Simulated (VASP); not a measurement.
```
CELL_PARAMETERS angstrom
      3.57000     0.00000     0.00000
      0.00000     3.57000     0.00000
      0.00000     0.00000     3.57000
ATOMIC_POSITIONS crystal
  Al 0.00000 0.00000 0.00000
  Ni 0.00000 0.50000 0.50000
  Ni 0.50000 0.00000 0.50000
  Ni 0.50000 0.50000 0.00000
```
Starting moments (μB, in the order of the record's atoms Al Ni Ni Ni): 0.0 0.5 0.5 0.5.

The base run (VASP): PBE GGA, plane waves, VASP's PBE PAW potentials (set 64). Numerical set-up: 400 eV cut-off, 8×8×8 Γ-centred mesh, first-order Methfessel-Paxton smearing of 0.10 eV, potentials Al Ni.

One setting is varied; ΔE counts from the most expensive setting. The base run took about 20 core-seconds. Costs are core time on shared hosts, one run each; read them as rough ratios.

The pressure holds an error from the finite basis (Pulay stress), which need not shrink evenly as the cut-off rises: the pressure at 325 eV lies closer to that at 600 eV than the one at 375 eV does.

| setting | cost over the base run | electronic steps | ΔE (meV/atom) | pressure (GPa) |
|---|---|---|---|---|
| ENCUT = 175 | ? | 14 | ? | ? |
| ENCUT = 325 | within a factor of 2 | 14 | -6.4 | -0.52 |
| ENCUT = 375 | within a factor of 2 | 14 | -2.2 | -0.89 |
| base run | reference | 14 | -1.0 | -0.84 |
| ENCUT = 425 | within a factor of 2 | 14 | -0.3 | -0.71 |
| ENCUT = 525 | within a factor of 2 | 14 | -0.2 | -0.41 |
| ENCUT = 550 | within a factor of 2 | 14 | -0.1 | -0.44 |
| ENCUT = 600 | about 2 times | 14 | 0.0 | -0.48 |

### Question
What belongs in the gaps?

### Answer

- ENCUT = 175, cost over the base run: about 1/2
- ENCUT = 175, ΔE (meV/atom): 1151.2
- ENCUT = 175, pressure (GPa): -209.10

Left out are runs that failed, have no time on record or changed the cell.

The compound is Ni3Al in the L1_2 structure. The cell was not relaxed at this level.
